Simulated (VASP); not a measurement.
Computed with r2SCAN meta-GGA, VASP's PBE PAW potentials (set 64) (plane waves; VASP 6.6.1).

The input files of a VASP run:

INCAR:
```
! general
SYSTEM  = AuAl2(110) slab
PREC    = Normal
ENCUT   = 400
LREAL   = Auto
LASPH   = .TRUE.

! electronic loop
EDIFF   = 1E-6
NELM    = 100
NELMIN  = 4
ALGO    = Normal
LMAXMIX = 6
LMIXTAU = .TRUE.

! smearing
ISMEAR  = 1
SIGMA   = 0.1

! functional
METAGGA = R2SCAN

! output
LWAVE   = .FALSE.
LCHARG  = .FALSE.
LORBIT  = 11
LVHAR   = .TRUE.

! other
LDIPOL  = .TRUE.
IDIPOL  = 3
DIPOL   = 0.5 0.5 0.5
```

File POSCAR:
```
AuAl2(110) slab
1
    4.2426410000     0.0000000000     0.0000000000
    0.0000000000     6.0000000000     0.0000000000
    0.0000000000     0.0000000000    27.7279220000
Al Au
12 6
Direct
  0.5000000000   0.2500000000   0.3087380000
  0.0000000000   0.2500000000   0.3852430000
  0.0000000000   0.7500000000   0.3852430000
  0.5000000000   0.7500000000   0.3087380000
  0.5000000000   0.2500000000   0.4617480000
  0.0000000000   0.2500000000   0.5382520000
  0.0000000000   0.7500000000   0.5382520000
  0.5000000000   0.7500000000   0.4617480000
  0.5000000000   0.2500000000   0.6147570000
  0.0000000000   0.2500000000   0.6912620000
  0.0000000000   0.7500000000   0.6912620000
  0.5000000000   0.7500000000   0.6147570000
  0.0000000000   0.0000000000   0.3087380000
  0.5000000000   0.5000000000   0.3852430000
  0.0000000000   0.0000000000   0.4617480000
  0.5000000000   0.5000000000   0.5382520000
  0.0000000000   0.0000000000   0.6147570000
  0.5000000000   0.5000000000   0.6912620000
```

### KPOINTS
```
Automatic mesh
0
Gamma
7 5 1
0 0 0
```

POTCAR, in this order: Al Au (PBE.64 set). Program: vasp_std. Read from the step before: WAVECAR.

Output of the run:

File OSZICAR:
```
       N       E                     dE             d eps       ncg     rms          rms(c)
DAV:   1    -0.389017707526E+03   -0.38902E+03   -0.28732E-02  1499   0.519E-01    0.593E-02
DAV:   2    -0.389016833425E+03    0.87410E-03   -0.80351E-04  1657   0.109E-01    0.381E-02
DAV:   3    -0.389017506005E+03   -0.67258E-03   -0.45014E-04  1499   0.927E-02    0.196E-02
DAV:   4    -0.389017408505E+03    0.97500E-04   -0.16538E-04  1474   0.789E-02    0.114E-02
DAV:   5    -0.389017657579E+03   -0.24907E-03   -0.54098E-05  1567   0.418E-02    0.666E-03
DAV:   6    -0.389017725794E+03   -0.68215E-04   -0.57431E-05  1480   0.450E-02    0.350E-03
DAV:   7    -0.389017756366E+03   -0.30572E-04   -0.29130E-05  1448   0.275E-02    0.169E-03
DAV:   8    -0.389017788477E+03   -0.32111E-04   -0.11923E-05  1240   0.185E-02    0.141E-03
DAV:   9    -0.389017736915E+03    0.51562E-04   -0.31653E-05  1416   0.279E-02    0.113E-03
DAV:  10    -0.389017819544E+03   -0.82629E-04   -0.25523E-05  1416   0.276E-02    0.601E-04
DAV:  11    -0.389017784592E+03    0.34952E-04   -0.14356E-05  1266   0.212E-02    0.448E-04
DAV:  12    -0.389017812792E+03   -0.28199E-04   -0.11341E-05  1368   0.212E-02    0.348E-04
DAV:  13    -0.389017811801E+03    0.99026E-06   -0.15690E-06  1066   0.891E-03
   1 F= -.38901781E+03 E0= -.38901626E+03  d E =-.465646E-02
```

File OUTCAR:
```
------------------------ aborting loop because EDIFF is reached ----------------------------------------
  FORCE on cell =-STRESS in cart. coord.  units (eV):
  Direction    XX          YY          ZZ          XY          YZ          ZX
  --------------------------------------------------------------------------------------
  Total       -5.2174057     -3.4388620     -0.9013562      0.0000000      0.0000000      0.0000000
  in kB      -11.8429620     -7.8058549     -2.0459838      0.0000000      0.0000000      0.0000000
  external PRESSURE =      -7.2316002 kB  Pullay stress =       0.0000000 kB
  volume of cell :      705.84
      direct lattice vectors                 reciprocal lattice vectors
     4.242641000  0.000000000  0.000000000     0.235702243  0.000000000  0.000000000
     0.000000000  6.000000000  0.000000000     0.000000000  0.166666667  0.000000000
     0.000000000  0.000000000 27.727922000     0.000000000  0.000000000  0.036064729
 POSITION                                       TOTAL-FORCE (eV/Angst)
 -----------------------------------------------------------------------------------
      2.12132      1.50000      8.56066        -0.000000      0.024792     -0.059541
      0.00000      1.50000     10.68199        -0.000000     -0.026886     -0.063993
      0.00000      4.50000     10.68199        -0.000000      0.026886     -0.063993
      2.12132      4.50000      8.56066        -0.000000     -0.024792     -0.059541
      2.12132      1.50000     12.80331         0.000000     -0.001844      0.077589
      0.00000      1.50000     14.92461        -0.000000      0.001844     -0.077589
      0.00000      4.50000     14.92461         0.000000     -0.001844     -0.077589
      2.12132      4.50000     12.80331        -0.000000      0.001844      0.077589
      2.12132      1.50000     17.04593        -0.000000      0.026886      0.063993
      0.00000      1.50000     19.16726        -0.000000     -0.024792      0.059541
      0.00000      4.50000     19.16726        -0.000000      0.024792      0.059541
      2.12132      4.50000     17.04593        -0.000000     -0.026886      0.063993
      0.00000      0.00000      8.56066        -0.000000      0.000000      0.243677
      2.12132      3.00000     10.68199        -0.000000      0.000000      0.008840
      0.00000      0.00000     12.80331        -0.000000      0.000000     -0.032403
      2.12132      3.00000     14.92461        -0.000000      0.000000      0.032403
      0.00000      0.00000     17.04593        -0.000000      0.000000     -0.008840
      2.12132      3.00000     19.16726        -0.000000      0.000000     -0.243677
 -----------------------------------------------------------------------------------
    total drift:                                0.000000      0.000000     -0.000000
  FREE ENERGIE OF THE ION-ELECTRON SYSTEM (eV)
  ---------------------------------------------------
  free  energy   TOTEN  =      -389.0178118014 eV

  energy  without entropy=     -389.0131553419  energy(sigma->0) =     -389.01625965

 total charge

# of ion       s       p       d       tot
------------------------------------------
    1        0.439   0.319   0.000   0.758
    2        0.394   0.365   0.000   0.759
    3        0.394   0.365   0.000   0.759
    4        0.439   0.319   0.000   0.758
    5        0.391   0.368   0.000   0.759
    6        0.391   0.368   0.000   0.759
    7        0.391   0.368   0.000   0.759
    8        0.391   0.368   0.000   0.759
    9        0.394   0.365   0.000   0.759
   10        0.439   0.319   0.000   0.758
   11        0.439   0.319   0.000   0.758
   12        0.394   0.365   0.000   0.759
   13        0.749   0.513   8.596   9.857
   14        0.762   0.715   8.544  10.020
   15        0.758   0.738   8.528  10.024
   16        0.758   0.738   8.528  10.024
   17        0.762   0.715   8.544  10.020
   18        0.749   0.513   8.596   9.857
--------------------------------------------------
tot          9.432   8.139  51.335  68.906
```
(Selected blocks of OUTCAR.)

This is a static run: the electronic loop converged, and the atoms were held at their unrelaxed, bulk-like positions, so forces remain.

The cell is a thin slab with vacuum, built from AuAl2 (fluorite): (110) face.
